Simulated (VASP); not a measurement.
# IrS (C222_1) in VASP: relaxation of cell and atoms with PBEsol

Aim: the relaxation of cell and atoms of IrS with PBEsol.

All numbers are computed with VASP 6.6.1; they aren't measurements. Logs are shortened: lines on timing, memory, paths and dates and some standing lists are left out, and cuts for length are marked.

### Step 1. The cell of the first run

It takes space group C222_1 (No. 20, orthorhombic). Conventional cell: a = 4.468 Å, b = 6.053 Å, c = 4.789 Å, α = 90.00°, β = 90.00°, γ = 90.00°. Ir (site symmetry 2) has 4 S at 2.29 to 2.30 Å and 2 Ir at 2.77 Å within 3.0 Å. Within 3.0 Å of S (site symmetry 2) lie 4 Ir at 2.29 to 2.30 Å.

### Step 2. Relaxation of cell and atoms, PBEsol

INCAR

```
SYSTEM = IrS
ALGO     = Normal         ! electronic algorithm
EDIFF    = 1E-7           ! SCF threshold, eV
EDIFFG   = -0.001         ! ionic threshold
ENCUT    = 600            ! plane-wave cutoff, eV
GGA      = PS             ! functional
IBRION   = 2              ! ionic algorithm
ISIF     = 3              ! what is computed and relaxed
ISMEAR   = 1              ! smearing method
LASPH    = .True.         ! aspherical terms in the spheres
LCHARG   = .False.        ! write CHGCAR
LREAL    = .False.        ! projectors in reciprocal space
LWAVE    = .False.        ! write WAVECAR
NELM     = 60             ! most SCF steps
NSW      = 80             ! ionic steps
PREC     = Accurate       ! precision mode
SIGMA    = 0.2            ! smearing width, eV
```

KPOINTS

```
k-points
0
Gamma
  12 12 10
  0 0 0
```

POSCAR

```
IrS
1.0
    2.2341382609     -3.0265893054      0.0000000000
    2.2341382609      3.0265893054      0.0000000000
    0.0000000000      0.0000000000      4.7894783141
Ir S
2 2
Direct
    0.8453220548      0.8453220548      0.0000000000
    0.1546779452      0.1546779452      0.5000000000
    0.3036055899      0.6963944101      0.2500000000
    0.6963944101      0.3036055899      0.7500000000
```

Potentials or basis: VASP PAW PBE potentials, release 64 (Ir, S).

Command:

```bash
$ cat potpaw_PBE.64/Ir/POTCAR potpaw_PBE.64/S/POTCAR > POTCAR
$ mpirun -np 1 vasp_std > vasp.out
```

OUTCAR:

```text
SYSTEM = IrS
   EDIFF = 1E-7
   EDIFFG = -0.001
   ENCUT = 600
   GGA = PS
   IBRION = 2
   ISIF = 3
   ISMEAR = 1
   LASPH = .True.
   LREAL = .False.
   NELM = 60
   NSW = 80
   PREC = Accurate

 ion  position               nearest neighbor table
   1  0.845  0.845  0.000-   4 2.29   3 2.29   3 2.30   4 2.30   2 2.77   2 2.77
   2  0.155  0.155  0.500-   4 2.29   3 2.29   3 2.30   4 2.30   1 2.77   1 2.77
   3  0.304  0.696  0.250-   1 2.29   2 2.29   2 2.30   1 2.30
   4  0.696  0.304  0.750-   1 2.29   2 2.29   2 2.30   1 2.30

  LATTYP: Found a base centered orthorhombic cell.
 ALAT       =     4.4682765218
 B/A-ratio  =     1.3547009862
 C/A-ratio  =     1.0718849406

  Lattice vectors:

 A1 = (   2.2341382609,  -3.0265893054,   0.0000000000)
 A2 = (   2.2341382609,   3.0265893054,   0.0000000000)
 A3 = (   0.0000000000,   0.0000000000,   4.7894783141)

Analysis of symmetry for initial positions (statically):
=====================================================================
 Subroutine PRICEL returns:
 Original cell was already a primitive cell.

 Routine SETGRP: Setting up the symmetry group for a
 base centered orthorhombic supercell.

 Subroutine GETGRP returns: Found  4 space group operations
 (whereof  2 operations were pure point group operations)
 out of a pool of  8 trial point group operations.

The static configuration has the point symmetry C_2 .
 The point group associated with its full space group is D_2 .

Analysis of symmetry for dynamics (positions and initial velocities):
=====================================================================
 Subroutine PRICEL returns:
 Original cell was already a primitive cell.

 Routine SETGRP: Setting up the symmetry group for a
 base centered orthorhombic supercell.

 Subroutine GETGRP returns: Found  4 space group operations
 (whereof  2 operations were pure point group operations)
 out of a pool of  8 trial point group operations.

The dynamic configuration has the point symmetry C_2 .
 The point group associated with its full space group is D_2 .

 Subroutine INISYM returns: Found  4 space group operations
 (whereof  2 operations are pure point group operations),
 and found     1 'primitive' translations

----------------------------------------------------------------------------------------

                                     Primitive cell

  volume of cell :      64.7712

  direct lattice vectors                    reciprocal lattice vectors
     2.234138261 -3.026589305  0.000000000     0.223799936 -0.165202460  0.000000000
     2.234138261  3.026589305  0.000000000     0.223799936  0.165202460  0.000000000
     0.000000000  0.000000000  4.789478314     0.000000000  0.000000000  0.208791007

  length of vectors
     3.761863447  3.761863447  4.789478314     0.278169488  0.278169488  0.208791007

  position of ions in fractional coordinates (direct lattice)
     0.845322055  0.845322055  0.000000000
     0.154677945  0.154677945  0.500000000
     0.303605590  0.696394410  0.250000000
     0.696394410  0.303605590  0.750000000

  ion indices of the primitive-cell ions
   primitive index   ion index
                 1           1
                 2           2
                 3           3
                 4           4

----------------------------------------------------------------------------------------

 KPOINTS: k-points

Automatic generation of k-mesh.
 Grid dimensions read from file:
 generate k-points for:   12   12   10

 Generating k-lattice:

  Cartesian coordinates                     Fractional coordinates (reciprocal lattice)
     0.018649995 -0.013766872  0.000000000     0.083333333 -0.000000000  0.000000000
     0.018649995  0.013766872  0.000000000    -0.000000000  0.083333333  0.000000000
     0.000000000  0.000000000  0.020879101     0.000000000  0.000000000  0.100000000

  Length of vectors
     0.023180791  0.023180791  0.020879101

  Shift w.r.t. Gamma in fractional coordinates (k-lattice)
     0.000000000  0.000000000  0.000000000

 Subroutine IBZKPT returns following result:
 ===========================================

 Found    258 irreducible k-points:

 Following reciprocal coordinates:
            Coordinates               Weight
  0.000000  0.000000  0.000000      1.000000
  0.083333 -0.000000  0.000000      4.000000
  0.166667  0.000000  0.000000      4.000000
  0.250000 -0.000000  0.000000      4.000000
  0.333333  0.000000  0.000000      4.000000
  0.416667 -0.000000  0.000000      4.000000
[... 16 lines left out ...]
  0.500000  0.166667  0.000000      4.000000
 -0.416667  0.166667  0.000000      4.000000
 [... further k-points ...]
   k-points           NKPTS =    258   k-points in BZ     NKDIM =    258   number of bands    NBANDS=     19
   number of dos      NEDOS =    301   number of ions     NIONS =      4
   total plane-waves  NPLWV =  36000
   dimension x,y,z NGX =    30 NGY =   30 NGZ =   40
   dimension x,y,z NGXF=    60 NGYF=   60 NGZF=   80
   ions per type =               2   2
   NGX,Y,Z   is equivalent  to a cutoff of  13.26, 13.26, 13.88 a.u.
   NGXF,Y,Z  is equivalent  to a cutoff of  26.52, 26.52, 27.77 a.u.
 SYSTEM =  IrS
   PREC   = accura    normal or accurate (medium, high low for compatibility)
   ISTART =      0    job   : 0-new  1-cont  2-samecut
   ICHARG =      2    charge: 1-file 2-atom 10-const
   ISPIN  =      1    spin polarized calculation?
   LNONCOLLINEAR =      F non collinear calculations
   LSORBIT =      F    spin-orbit coupling
   LASPH  =      T    aspherical Exc in radial PAW
   ENCUT  =  600.0 eV  44.10 Ry    6.64 a.u.   7.51  7.51  9.57*2*pi/ulx,y,z
   NELM   =     60;   NELMIN=  2; NELMDL= -5     # of ELM steps
   EDIFF  = 0.1E-06   stopping-criterion for ELM
   LREAL  =      F    real-space projection
   EDIFFG = -.1E-02   stopping-criterion for IOM
   NSW    =     80    number of steps for IOM
   IBRION =      2    ionic relax: 0-MD 1-quasi-New 2-CG
   NFREE  =      1    steps in history (QN), initial steepest desc. (CG)
   ISIF   =      3    stress and relaxation
   ISYM   =      2    0-nonsym 1-usesym 2-fastsym
   POTIM  = 0.5000    time-step for ionic-motion
   TEBEG  =    0.0;   TEEND  =   0.0 temperature during run
   PSTRESS=    0.0 pullay stress
   NELECT =      30.0000    total number of electrons
   NUPDOWN=      -1.0000    fix difference up-down
   EMIN   =  10.00;   EMAX   =-10.00  energy-range for DOS
   EFERMI =   0.00;   METHOD = LEGACY
   ISMEAR =     1;   SIGMA  =   0.20  broadening in eV -4-tet -1-fermi 0-gaus
   EFERMI_NEDOS =   21; number of points for ismear=-14 and -15
   IALGO  =     38    algorithm
   IMIX   =      4    mixing-type and parameters
     AMIX     =   0.40;   BMIX     =  1.00
     AMIX_MAG =   1.60;   BMIX_MAG =  1.00
  volume/ion in A,a.u.               =      16.19       109.27
  Fermi-wavevector in a.u.,A,eV,Ry     =   1.266644  2.393611 21.829020  1.604388
  Thomas-Fermi vector in A             =   2.399834
   LORBIT       =      0    0 simple, 1 ext, 2 COOP (PROOUT), +10 PAW based schemes
   GGA     = PS    functional components
   LHFCALC =     F    Hartree Fock is set to
   AEXX    =    0.0000 exact exchange contribution
   IVDW    =     0    specifies the selected vdW correction
   LEPSILON=     F    determine dielectric tensor
   LRPA    =     F    only Hartree local field effects (RPA)
 conjugate gradient relaxation of ions
 non-spin polarized calculation
 Methfessel and Paxton  Order N= 1 SIGMA  =   0.20
  energy-cutoff  :      600.00
  volume of cell :       64.77
 maximum number of plane-waves:      2189
   NGX = 15   NGY = 15   NGZ = 19

--------------------------------------- Ionic step        1  -------------------------------------------

 number of electron      30.0000000 magnetization

 Free energy of the ion-electron system (eV)
  ---------------------------------------------------
  ext. energy  EPLUGINS =         0.00000000
  ---------------------------------------------------
  free energy    TOTEN  =       -28.78772392 eV

  energy without entropy =      -28.78781059  energy(sigma->0) =      -28.78775281

------------------------ aborting loop because EDIFF is reached ----------------------------------------

  FORCE on cell =-STRESS in cart. coord.  units (eV):
  Direction    XX          YY          ZZ          XY          YZ          ZX
  --------------------------------------------------------------------------------------
  -------------------------------------------------------------------------------------
  Total        0.3665733      0.4712001      0.3374096      0.0000000      0.0000000      0.0000000
  in kB        9.0675434     11.6555893      8.3461527      0.0000000      0.0000000      0.0000000
  external PRESSURE =       9.6897618 kB  Pullay stress =       0.0000000 kB
[... 95 lines left out ...]
  FREE ENERGIE OF THE ION-ELECTRON SYSTEM (eV)
  ---------------------------------------------------
  free  energy   TOTEN  =       -28.7886591273 eV

  energy  without entropy=      -28.7887254431  energy(sigma->0) =      -28.78868123

[... ionic steps 4 to 14 ...]

--------------------------------------- Ionic step       15  -------------------------------------------

 number of electron      30.0000000 magnetization

------------------------ aborting loop because EDIFF is reached ----------------------------------------

  FORCE on cell =-STRESS in cart. coord.  units (eV):
  Direction    XX          YY          ZZ          XY          YZ          ZX
  --------------------------------------------------------------------------------------
  -------------------------------------------------------------------------------------
  Total        0.0007836      0.0051588      0.0029387      0.0000000      0.0000000      0.0000000
  in kB        0.0192885      0.1269901      0.0723410      0.0000000      0.0000000      0.0000000
  external PRESSURE =       0.0728732 kB  Pullay stress =       0.0000000 kB
[... 61 lines left out ...]
  energy  without entropy=      -28.7887792670  energy(sigma->0) =      -28.78875524

--------------------------------------- Ionic step       17  -------------------------------------------

 number of electron      30.0000000 magnetization

 Free energy of the ion-electron system (eV)
  ---------------------------------------------------
  ext. energy  EPLUGINS =         0.00000000
  ---------------------------------------------------
  free energy    TOTEN  =       -28.78874331 eV

  energy without entropy =      -28.78877815  energy(sigma->0) =      -28.78875492

 E-fermi :   7.8927     XC(G=0): -11.9170

 val. band max:        7.8918899253   @ k =  -0.2500   0.2500   0.1000
 cond. band min:       7.8963424168   @ k =  -0.4167   0.2500   0.4000
 fundamental gap:      0.0044524915
 Fermi energy:         7.8926622580

 k-point     1 :       0.0000    0.0000    0.0000
  band No.  band energies     occupation
      1      -8.2529      2.00000
      2      -6.0697      2.00000
      3      -0.1625      2.00000
      4       0.9471      2.00000
      5       0.9795      2.00000
      6       1.6306      2.00000
[... 11 lines left out ...]
     18      11.2060     -0.00000
     19      11.4405     -0.00000
[... 489 lines left out ...]
      3       0.1276      2.00000
      4       0.9420      2.00000
      5       1.2818      2.00000
      6       1.6999      2.00000
[... 11 lines left out ...]
     18       9.8149     -0.00000
     19      13.4248      0.00000

 [... further k-points ...]
[... 5 lines left out ...]
  --------------------------------------------------------------------------------------
  -------------------------------------------------------------------------------------
  Total       -0.0014787     -0.0009011     -0.0006422      0.0000000      0.0000000      0.0000000
  in kB       -0.0364000     -0.0221810     -0.0158091      0.0000000      0.0000000      0.0000000
  external PRESSURE =      -0.0247967 kB  Pullay stress =       0.0000000 kB
[... 19 lines left out ...]
  FREE ENERGIE OF THE ION-ELECTRON SYSTEM (eV)
  ---------------------------------------------------
  free  energy   TOTEN  =       -28.7887433101 eV

  energy  without entropy=      -28.7887781544  energy(sigma->0) =      -28.78875492

 reached required accuracy - stopping structural energy minimisation
```

It took 22 min on 1 thread of AMD EPYC 9R45 (Zen 5), shared host; peak memory 0.45 GiB.

Results:

| Property | Result |
| --- | --- |
| Free energy | -28.7887 eV |
| Relaxed volume | 16.27 Å³/atom |
| Relaxed cell | a = 3.771 Å, b = 3.771 Å, c = 4.788 Å, α = 90.00°, β = 90.00°, γ = 107.07° |
| Space group after relaxing (to 0.05 Å) | C222_1 (No. 20) |
| Energy gained by relaxing | 0.3 meV/atom |
| Ionic steps | 17 |
| Pressure after relaxing | 0.0 GPa |
| Band gap on the k mesh | zero (band 15 reaches 9.23 eV, above the bottom of band 16 at 6.82 eV) |

The path:
| step | energy change (eV) | largest force (eV/Å) | pressure (GPa) | volume (Å³) |
| --- | --- | --- | --- | --- |
| 1 | 0.0000 | 0.0233 | 0.97 | 64.77 |
| 2 | 0.0030 | 0.0730 | -1.92 | 65.69 |
| 3 | -0.0009 | 0.0146 | 0.00 | 65.07 |
| 4 | -0.0009 | 0.0146 | -0.02 | 65.08 |
| 5 | -0.0010 | 0.0051 | -0.03 | 65.09 |
| 6 | -0.0010 | 0.0112 | -0.03 | 65.09 |
| 7 | -0.0010 | 0.0049 | 0.03 | 65.07 |
| 8 | -0.0010 | 0.0037 | 0.05 | 65.07 |
| 9 | -0.0010 | 0.0080 | -0.07 | 65.10 |
| 10 | -0.0010 | 0.0020 | 0.00 | 65.08 |
| 11 | -0.0010 | 0.0022 | 0.00 | 65.08 |
| 12 | -0.0010 | 0.0024 | -0.01 | 65.09 |
| 13 | -0.0010 | 0.0030 | -0.01 | 65.09 |
| 14 | -0.0010 | 0.0005 | 0.02 | 65.08 |
| 15 | -0.0010 | 0.0015 | 0.01 | 65.09 |
| 16 | -0.0010 | 0.0020 | -0.01 | 65.09 |
| 17 | -0.0010 | 0.0007 | 0.00 | 65.09 |

Final structure:
```yaml
crystal:
  lattice:
    - [2.24111, -3.03282, 0.00000]
    - [2.24111, 3.03282, 0.00000]
    - [0.00000, 0.00000, 4.78811]
  atoms:
    - { symbol: Ir, position: [0.84544, 0.84544, 0.00000] }
    - { symbol: Ir, position: [0.15456, 0.15456, 0.50000] }
    - { symbol: S, position: [0.30368, 0.69632, 0.25000] }
    - { symbol: S, position: [0.69632, 0.30368, 0.75000] }
```

Caveat: the PAW data sets were made with another functional, which shifts forces and pressure a little; spin-orbit coupling is left out, which moves the levels of the heavy elements.
